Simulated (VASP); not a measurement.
# NaB3: energy above the lowest point against volume scale, fitted and tested on a withheld row

System: NaB3, 1 Na and 3 B in the cell, space group P-6m2. From the study “NaB3 with revPBE + D3: from relaxation to properties”.

Method: revPBE with D3; plane waves and PAW (Na_pv, B); invented cell (VASP 6.6.1). Settings shared by all rows: PAW datasets (Na_pv, B), PAW release PBE 64, 8×8×5 k-mesh, ENCUT 420 eV, ISMEAR 0, SIGMA 0.05 eV. The k-sampling is coarse for a metal, so the Fermi level, pressures and the shape of the cell carry errors. On so coarse a mesh, imaginary modes of a metal may be numerical noise or a true instability. All values are for a static lattice at zero temperature.

Computed values, one withheld:

```
volume scale  energy above the lowest point (meV/atom)
        0.94                                     15.96
        0.96                                      7.06
        0.98                                      1.86
           1                                      0.00
        1.02                                      1.19
        1.04                                      5.18
        1.06                                         ?
```

What energy above the lowest point should the row at volume scale = 1.06 hold? Fit a suitable law to the other rows.

**Law.** Energy against volume follows the Birch–Murnaghan form, which is a polynomial in the Eulerian strain: third order, a cubic in t = (V/1)^(−2/3) − 1. In symbols, E = c0 + c1 t + c2 t² + c3 t³, with energy above the lowest point in meV/atom.

**Fit.** Least squares on 6 rows gives c0 = -0.0024523, c1 = 21.1996, c2 = 8560.04 and c3 = -1516.5.

```
volume scale          t  computed     fit  computed − fit
        0.94   0.042113     15.96  15.958           0.002
        0.96   0.027588      7.06   7.066          -0.006
        0.98    0.01356      1.86   1.855           0.005
           1          0      0.00  -0.002           0.002
        1.02  -0.013115      1.19   1.195          -0.005
        1.04  -0.025808      5.18   5.178           0.002
```

The slope vanishes at t = -0.001238, so the minimum lies at V = 1 × (1 + t)^(−3/2) = 1.002.

Shape and fractional positions are held, so this modulus can lie above that of a cell free to relax.

**Prediction.** At volume scale = 1.06, t = -0.038101, so the law predicts 11.700 meV/atom. The computed value is 11.74 meV/atom, 0.040 above the prediction. The row lies beyond the fitted rows, so this is an extrapolation. The miss is 9.8 times the rms residual of the fit, 0.004.

Wall times in the study that this comes from, which may hold more runs than are used here (VASP, SCF, revPBE with dispersion, NaB3, 4 atoms, k-mesh 8×8×5, cutoff 420 eV): 6 runs, 6.6 to 9.2 s each, on 2 MPI ranks of Intel Xeon 6975P-C (Granite Rapids), shared host.

[Lines on the potential files, build, host, timing and source positions are cut from VASP's logs without a mark.]

[Logs are printed without paths, hosts, clocks, repeated set-up lines and the standing remarks that a program may print on its own settings, such as how far it seeks lower states.]

[Hosts, paths, dates, database ids (printed as entryN), source tags and the programs' standing remarks are cut or masked in the printed files.]

[A measured line is paired with the nearest computed mode of its activity, which favours agreement.]

[In band tables of VASP the shares of atoms and orbitals are scaled to a sum of 1 inside the atoms' spheres.]
